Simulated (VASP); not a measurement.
# LaPt2 (P6/mmm) in VASP: notebook, part 2 of 2

VASP 6.6.1.

**3. Relaxation of cell and atoms, LDA**

This run uses another cell than the first one, of 21.77 Å³/atom, 1.209 times its volume.

Input file INCAR:

```
SYSTEM = LaPt2
ALGO = Normal
EDIFF = 1E-7
EDIFFG = -0.005
ENCUT = 600
GGA = CA
IBRION = 2
ISIF = 3
ISMEAR = 1
LASPH = .TRUE.
LCHARG = .FALSE.
LREAL = .FALSE.
LWAVE = .FALSE.
NELM = 80
NSW = 90
PREC = Accurate
SIGMA = 0.1
```

Input file KPOINTS:

```
k-points
0
G
  12 12 9
  0 0 0
```

Input file POSCAR:

```
LaPt2                                   
1.0
    4.4219771245      0.0000000000      0.0000000000
   -2.2109885623      3.8295445275     -0.0000000000
    0.0000000000     -0.0000000000      3.8560162812
  La              Pt            
     1     2
Direct
     0.0000000000000000    0.0000000000000000    0.0000000000000000
     0.3333333300000021    0.6666666699999979    0.5000000000000000
     0.6666666699999979    0.3333333300000021    0.5000000000000000
```

Potentials or basis: VASP PAW LDA potentials, release 64 (La, Pt).

Command:

```
$ cat potpaw_LDA.64/La/POTCAR potpaw_LDA.64/Pt/POTCAR > POTCAR
$ mpirun -np 1 vasp_std > vasp.out
```

OUTCAR:

```text
SYSTEM = LaPt2
   EDIFF = 1E-7
   EDIFFG = -0.005
   ENCUT = 600
   GGA = CA
   IBRION = 2
   ISIF = 3
   ISMEAR = 1
   LASPH = .TRUE.
   LREAL = .FALSE.
   NELM = 80
   NSW = 90
   PREC = Accurate

 ion  position               nearest neighbor table
   1  0.000  0.000  0.000-   2 3.20   3 3.20   2 3.20   3 3.20   3 3.20   3 3.20   2 3.20   2 3.20
                             3 3.20   3 3.20   2 3.20   2 3.20
   2  0.333  0.667  0.500-   3 2.55   3 2.55   3 2.55   1 3.20   1 3.20   1 3.20   1 3.20   1 3.20
                             1 3.20
   3  0.667  0.333  0.500-   2 2.55   2 2.55   2 2.55   1 3.20   1 3.20   1 3.20   1 3.20   1 3.20
                             1 3.20

  LATTYP: Found a hexagonal cell.
 ALAT       =     4.4219771245
 C/A-ratio  =     0.8720118112

  Lattice vectors:

 A1 = (   4.4219771245,   0.0000000000,   0.0000000000)
 A2 = (  -2.2109885623,   3.8295445275,   0.0000000000)
 A3 = (   0.0000000000,   0.0000000000,   3.8560162812)

Analysis of symmetry for initial positions (statically):
=====================================================================
 Subroutine PRICEL returns:
 Original cell was already a primitive cell.

 Routine SETGRP: Setting up the symmetry group for a
 hexagonal supercell.

 Subroutine GETGRP returns: Found 24 space group operations
 (whereof 24 operations were pure point group operations)
 out of a pool of 24 trial point group operations.

The static configuration has the point symmetry D_6h.

Analysis of symmetry for dynamics (positions and initial velocities):
=====================================================================
 Subroutine PRICEL returns:
 Original cell was already a primitive cell.

 Routine SETGRP: Setting up the symmetry group for a
 hexagonal supercell.

 Subroutine GETGRP returns: Found 24 space group operations
 (whereof 24 operations were pure point group operations)
 out of a pool of 24 trial point group operations.

The dynamic configuration has the point symmetry D_6h.

 Subroutine INISYM returns: Found 24 space group operations
 (whereof 24 operations are pure point group operations),
 and found     1 'primitive' translations

----------------------------------------------------------------------------------------

                                     Primitive cell

  volume of cell :      65.2984

  direct lattice vectors                    reciprocal lattice vectors
     4.421977124  0.000000000  0.000000000     0.226143187  0.130563830  0.000000000
    -2.210988562  3.829544527  0.000000000     0.000000000  0.261127660  0.000000000
     0.000000000  0.000000000  3.856016281     0.000000000  0.000000000  0.259335005

  length of vectors
     4.421977124  4.421977127  3.856016281     0.261127660  0.261127660  0.259335005

  position of ions in fractional coordinates (direct lattice)
     0.000000000  0.000000000  0.000000000
     0.333333330  0.666666670  0.500000000
     0.666666670  0.333333330  0.500000000

  ion indices of the primitive-cell ions
   primitive index   ion index
                 1           1
                 2           2
                 3           3

----------------------------------------------------------------------------------------

 KPOINTS: k-points

Automatic generation of k-mesh.
[... 25 lines left out ...]
  0.166667  0.000000  0.000000      6.000000
  0.250000  0.000000  0.000000      6.000000
  0.333333  0.000000  0.000000      6.000000
  0.416667  0.000000  0.000000      6.000000
[... 16 lines left out ...]
  0.250000  0.000000  0.111111     12.000000
  0.333333  0.000000  0.111111     12.000000
 [... further k-points ...]
   k-points           NKPTS =     95   k-points in BZ     NKDIM =     95   number of bands    NBANDS=     19
   number of dos      NEDOS =    301   number of ions     NIONS =      3
   total plane-waves  NPLWV =  41472
   dimension x,y,z NGX =    36 NGY =   36 NGZ =   32
   dimension x,y,z NGXF=    72 NGYF=   72 NGZF=   64
   ions per type =               1   2
   NGX,Y,Z   is equivalent  to a cutoff of  13.53, 13.53, 13.80 a.u.
   NGXF,Y,Z  is equivalent  to a cutoff of  27.07, 27.07, 27.59 a.u.
 SYSTEM =  LaPt2
   PREC   = accura    normal or accurate (medium, high low for compatibility)
   ISTART =      0    job   : 0-new  1-cont  2-samecut
   ICHARG =      2    charge: 1-file 2-atom 10-const
   ISPIN  =      1    spin polarized calculation?
   LNONCOLLINEAR =      F non collinear calculations
   LSORBIT =      F    spin-orbit coupling
   LASPH  =      T    aspherical Exc in radial PAW
   ENCUT  =  600.0 eV  44.10 Ry    6.64 a.u.   8.83  8.83  7.70*2*pi/ulx,y,z
   NELM   =     80;   NELMIN=  2; NELMDL= -5     # of ELM steps
   EDIFF  = 0.1E-06   stopping-criterion for ELM
   LREAL  =      F    real-space projection
   EDIFFG = -.5E-02   stopping-criterion for IOM
   NSW    =     90    number of steps for IOM
   IBRION =      2    ionic relax: 0-MD 1-quasi-New 2-CG
   NFREE  =      1    steps in history (QN), initial steepest desc. (CG)
   ISIF   =      3    stress and relaxation
   ISYM   =      2    0-nonsym 1-usesym 2-fastsym
   POTIM  = 0.5000    time-step for ionic-motion
   TEBEG  =    0.0;   TEEND  =   0.0 temperature during run
   PSTRESS=    0.0 pullay stress
   NELECT =      31.0000    total number of electrons
   NUPDOWN=      -1.0000    fix difference up-down
   EMIN   =  10.00;   EMAX   =-10.00  energy-range for DOS
   EFERMI =   0.00;   METHOD = LEGACY
   ISMEAR =     1;   SIGMA  =   0.10  broadening in eV -4-tet -1-fermi 0-gaus
   EFERMI_NEDOS =   21; number of points for ismear=-14 and -15
   IALGO  =     38    algorithm
   IMIX   =      4    mixing-type and parameters
     AMIX     =   0.40;   BMIX     =  1.00
     AMIX_MAG =   1.60;   BMIX_MAG =  1.00
  volume/ion in A,a.u.               =      21.77       146.89
  Fermi-wavevector in a.u.,A,eV,Ry     =   1.277109  2.413386 22.191197  1.631007
  Thomas-Fermi vector in A             =   2.409727
   LORBIT       =      0    0 simple, 1 ext, 2 COOP (PROOUT), +10 PAW based schemes
   GGA     = CA    functional components
   LHFCALC =     F    Hartree Fock is set to
   AEXX    =    0.0000 exact exchange contribution
   IVDW    =     0    specifies the selected vdW correction
   LEPSILON=     F    determine dielectric tensor
   LRPA    =     F    only Hartree local field effects (RPA)
 conjugate gradient relaxation of ions
 non-spin polarized calculation
 Methfessel and Paxton  Order N= 1 SIGMA  =   0.10
  energy-cutoff  :      600.00
  volume of cell :       65.30
 maximum number of plane-waves:      2199
 NGX is ok and might be reduce to    36
   NGX = 17   NGY = 17   NGZ = 15

 number of electron      31.0000001 magnetization

 Free energy of the ion-electron system (eV)
  ---------------------------------------------------
  ext. energy  EPLUGINS =         0.00000000
  ---------------------------------------------------
  free energy    TOTEN  =       -23.28714602 eV

  energy without entropy =      -23.28350972  energy(sigma->0) =      -23.28593392

 E-fermi :   9.5682     XC(G=0): -11.7010

 val. band max:        9.5676322226   @ k =   0.3333   0.3333   0.2222
 cond. band min:       9.5688384943   @ k =   0.3333   0.2500   0.0000
 fundamental gap:      0.0012062717
 Fermi energy:         9.5681819114

 k-point     1 :       0.0000    0.0000    0.0000
  band No.  band energies     occupation
      1     -22.8915      2.00000
      2      -6.6300      2.00000
      3      -6.6300      2.00000
      4      -6.4286      2.00000
      5       1.9300      2.00000
      6       4.4621      2.00000
[... 505 lines left out ...]
      6       4.1246      2.00000
[... 11 lines left out ...]
     18      11.2910     -0.00000
     19      11.5407     -0.00000

 [... further k-points ...]

------------------------ aborting loop because EDIFF is reached ----------------------------------------

  FORCE on cell =-STRESS in cart. coord.  units (eV):
  Direction    XX          YY          ZZ          XY          YZ          ZX
  --------------------------------------------------------------------------------------
  -------------------------------------------------------------------------------------
  Total        0.0050905      0.0050905     -0.0114726     -0.0000000      0.0000000      0.0000000
  in kB        0.1249010      0.1249010     -0.2814942     -0.0000000      0.0000000      0.0000000
  external PRESSURE =      -0.0105641 kB  Pullay stress =       0.0000000 kB

 VOLUME and BASIS-vectors are now :
 -----------------------------------------------------------------------------
  energy-cutoff  :      600.00
  volume of cell :       65.30
      direct lattice vectors                 reciprocal lattice vectors
     4.421977124  0.000000000  0.000000000     0.226143187  0.130563830  0.000000000
    -2.210988562  3.829544527  0.000000000     0.000000000  0.261127660  0.000000000
     0.000000000  0.000000000  3.856016281     0.000000000  0.000000000  0.259335005

 POSITION                                       TOTAL-FORCE (eV/Angst)
 -----------------------------------------------------------------------------------
      0.00000      0.00000      0.00000        -0.000000      0.000000      0.000000
     -0.00000      2.55303      1.92801        -0.000000      0.000000      0.000000
      2.21099      1.27651      1.92801         0.000000     -0.000000      0.000000
 -----------------------------------------------------------------------------------
    total drift:                               -0.000000      0.000000      0.000000

  FREE ENERGIE OF THE ION-ELECTRON SYSTEM (eV)
  ---------------------------------------------------
  free  energy   TOTEN  =       -23.2871460192 eV

  energy  without entropy=      -23.2835097179  energy(sigma->0) =      -23.28593392

 reached required accuracy - stopping structural energy minimisation
```

CONTCAR:

```text
LaPt2
   1.00000000000000
     4.4219771244999997    0.0000000000000000    0.0000000000000000
    -2.2109885622999998    3.8295445275000000    0.0000000000000000
     0.0000000000000000    0.0000000000000000    3.8560162812000001
  La              Pt
     1     2
Direct
     0.0000000000000000    0.0000000000000000    0.0000000000000000
     0.3333333300000021    0.6666666699999979    0.5000000000000000
     0.6666666699999979    0.3333333300000021    0.5000000000000000

  0.00000000E+00  0.00000000E+00  0.00000000E+00
  0.00000000E+00  0.00000000E+00  0.00000000E+00
  0.00000000E+00  0.00000000E+00  0.00000000E+00
```

Wall time 72 s (1 thread of Intel Xeon 6975P-C (Granite Rapids), shared host); peak memory 0.3 GiB.

What came out:

```
Free energy             : -23.2871 eV
Pressure after relaxing : 0.0 GPa
Band gap on the k mesh  : none (metal or under the smearing width)
```

Final structure:
```
La Pt
1.0
     4.42198    0.00000    0.00000
    -2.21099    3.82954    0.00000
     0.00000    0.00000    3.85602
La Pt
1 2
Direct
  0.00000 0.00000 0.00000
  0.33333 0.66667 0.50000
  0.66667 0.33333 0.50000
```

Levels at points of the mesh, in eV from the Fermi level:
```csv
k point,band 13,band 14,band 15,band 16,band 17,band 18
"(0.00, 0.00, 0.00)",-2.73,-2.29,-2.29,0.61,0.61,1.44
"(0.50, 0.00, 0.00)",-2.76,-1.56,-1.50,0.02,1.35,1.99
```

Caveat: the relaxation stopped at its first step, so nothing moved. Spin-orbit coupling is left out, which matters for the levels of La, Pt.
